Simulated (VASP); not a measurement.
These are PBE GGA, VASP's PBE PAW potentials (set 64) (plane waves; VASP) values and carry that method's errors.

A VASP calculation is set up with these files.

### POSCAR
```
W
1
   -1.6217680000     1.5768580000     1.5753390000
    1.6217680000    -1.5768580000     1.5753390000
    1.6217680000     1.5768580000    -1.5753390000
W
1
Direct
  0.0000000000   0.0000000000   0.0000000000
```

**INCAR**
```
ALGO=Normal
EDIFF=1E-6
ENCUT=400
GGA=PE
ISIF=2
ISMEAR=-4
LASPH=.True.
LCHARG=.False.
LMAXMIX=6
LREAL=.False.
LWAVE=.False.
NELM=100
PREC=Accurate
SYSTEM=W
```

KPOINTS:
```
Automatic mesh
0
Gamma
15 15 15
0 0 0
```

POTCAR, in this order: W_sv (PBE.64 set). Program: vasp_std.

The run wrote:

File OUTCAR:
```
 ion  position               nearest neighbor table
   1  0.000  0.000  0.000-
  LATTYP: Found a body centered orthorhombic cell.
 ALAT       =     3.1506780000
 B/A-ratio  =     1.0009642369
 C/A-ratio  =     1.0294723866
 Subroutine PRICEL returns:
 Original cell was already a primitive cell.
 Subroutine GETGRP returns: Found  8 space group operations
The static configuration has the point symmetry D_2h.
The dynamic configuration has the point symmetry D_2h.
 Subroutine INISYM returns: Found  8 space group operations
 Subroutine IBZKPT returns following result:
 Found    512 irreducible k-points:

 Following reciprocal coordinates:
            Coordinates               Weight
  0.000000  0.000000  0.000000      1.000000
  0.066667  0.000000 -0.000000      4.000000
  0.133333  0.000000 -0.000000      4.000000
  0.200000 -0.000000  0.000000      4.000000
  0.266667  0.000000 -0.000000      4.000000
  0.333333  0.000000  0.000000      4.000000
  0.400000 -0.000000  0.000000      4.000000
  0.466667 -0.000000  0.000000      4.000000
  0.000000  0.066667  0.000000      4.000000
  0.066667  0.066667  0.000000      8.000000
  0.133333  0.066667  0.000000      8.000000
  0.200000  0.066667  0.000000      8.000000
  0.266667  0.066667 -0.000000      8.000000
  0.333333  0.066667 -0.000000      8.000000
  0.400000  0.066667  0.000000      8.000000
  0.466667  0.066667  0.000000      8.000000
 -0.466667  0.066667 -0.000000      8.000000
 -0.400000  0.066667 -0.000000      8.000000
 -0.333333  0.066667  0.000000      8.000000
 -0.266667  0.066667  0.000000      8.000000
 -0.200000  0.066667 -0.000000      8.000000
 -0.133333  0.066667  0.000000      8.000000
 -0.066667  0.066667  0.000000      4.000000
...
```

**OSZICAR**
```
       N       E                     dE             d eps       ncg     rms          rms(c)
DAV:   1     0.645935354821E+02    0.64594E+02   -0.68247E+03 11382   0.122E+03
DAV:   2    -0.122361497739E+02   -0.76830E+02   -0.74386E+02 12122   0.294E+02
DAV:   3    -0.135444592553E+02   -0.13083E+01   -0.12975E+01 12854   0.391E+01
DAV:   4    -0.135512072765E+02   -0.67480E-02   -0.67475E-02 12187   0.301E+00
DAV:   5    -0.135512603093E+02   -0.53033E-04   -0.53033E-04 12644   0.270E-01    0.203E+01
DAV:   6    -0.130524654540E+02    0.49879E+00   -0.59320E-01 12113   0.102E+01    0.800E+00
DAV:   7    -0.129207889532E+02    0.13168E+00   -0.31641E-01 12638   0.702E+00    0.684E-01
DAV:   8    -0.129164382125E+02    0.43507E-02   -0.36380E-03 11692   0.896E-01    0.850E-02
DAV:   9    -0.129164135483E+02    0.24664E-04   -0.12065E-04 12949   0.136E-01    0.485E-02
DAV:  10    -0.129164104194E+02    0.31289E-05   -0.13729E-05 12266   0.536E-02    0.100E-02
DAV:  11    -0.129164110239E+02   -0.60444E-06   -0.19687E-07  6649   0.531E-03
   1 F= -.12916411E+02 E0= -.12916411E+02  d E =0.000000E+00
```

OUTCAR:
```
------------------------ aborting loop because EDIFF is reached ----------------------------------------
  FORCE on cell =-STRESS in cart. coord.  units (eV):
  Direction    XX          YY          ZZ          XY          YZ          ZX
  --------------------------------------------------------------------------------------
  Total       -0.4326856      0.4565298      0.4880357      0.0000000      0.0000000      0.0000000
  in kB      -43.0197356     45.3904357     48.5229123      0.0000000      0.0000000      0.0000000
  external PRESSURE =      16.9645374 kB  Pullay stress =       0.0000000 kB
  volume of cell :       16.11
      direct lattice vectors                 reciprocal lattice vectors
    -1.621768000  1.576858000  1.575339000     0.000000000  0.317086256  0.317392003
     1.621768000 -1.576858000  1.575339000     0.308305504  0.000000000  0.317392003
     1.621768000  1.576858000 -1.575339000     0.308305504  0.317086256  0.000000000
 POSITION                                       TOTAL-FORCE (eV/Angst)
 -----------------------------------------------------------------------------------
      0.00000      0.00000      0.00000         0.000000     -0.000000      0.000000
 -----------------------------------------------------------------------------------
    total drift:                                0.000000     -0.000000      0.000000
  FREE ENERGIE OF THE ION-ELECTRON SYSTEM (eV)
  ---------------------------------------------------
  free  energy   TOTEN  =       -12.9164110239 eV

  energy  without entropy=      -12.9164110239  energy(sigma->0) =      -12.91641102
```
(Selected blocks of OUTCAR.)

File OUTCAR:
```
 val. band max:       11.5874574042   @ k =  -0.0000   0.4667   0.0000

 cond. band min:      11.1483562369   @ k =   0.2667  -0.2667   0.1333


 Fermi energy:        11.2333042762

 k-point     1 :       0.0000    0.0000    0.0000
  band No.  band energies     occupation
      1     -63.0092      2.00000
      2     -26.6010      2.00000
      3     -26.5894      2.00000
      4     -26.5890      2.00000
      5       1.6613      2.00000
      6       9.8810      2.00000
      7       9.8940      2.00000
      8      10.2517      2.00000
      9      13.1720      0.00000
     10      13.6589      0.00000
     11      25.3386      0.00000

 k-point     2 :       0.0667    0.0000   -0.0000
  band No.  band energies     occupation
      1     -63.0038      2.00000
      2     -26.6457      2.00000
      3     -26.6197      2.00000
      4     -26.5902      2.00000
      5       1.8763      2.00000
      6       9.7506      2.00000
      7      10.0935      2.00000
      8      10.2078      1.99962
      9      13.1882      0.00000
     10      13.4568      0.00000
     11      25.7111      0.00000

 k-point     3 :       0.1333    0.0000   -0.0000
  band No.  band energies     occupation
      1     -62.9884      2.00000
      2     -26.8035      2.00000
      3     -26.6720      2.00000
      4     -26.5933      2.00000
      5       2.4875      2.00000
      6       9.3867      2.00000
      7      10.0215      2.00000
      8      10.7018      1.72827
      9      13.0981      0.00000
     10      13.2486      0.00000
     11      26.4524      0.00000

 k-point     4 :       0.2000   -0.0000    0.0000
  band No.  band energies     occupation
      1     -62.9656      2.00000
      2     -27.0301      2.00000
      3     -26.7482      2.00000
      4     -26.5979      2.00000
      5       3.3801      2.00000
      6       8.9009      2.00000
      7       9.6732      2.00000
      8      11.6826      0.03406
      9      12.9764      0.00000
...
```

Unless said otherwise, spin-orbit coupling is left out, though it shifts the bands of the heavy elements here.

The crystal is W in a bcc structure strained to an orthorhombic cell (Immm). The cell was not relaxed at this level. The run is one of a series of settings (ISMEAR = -4, SIGMA removed against the base run), some of them coarse on purpose.
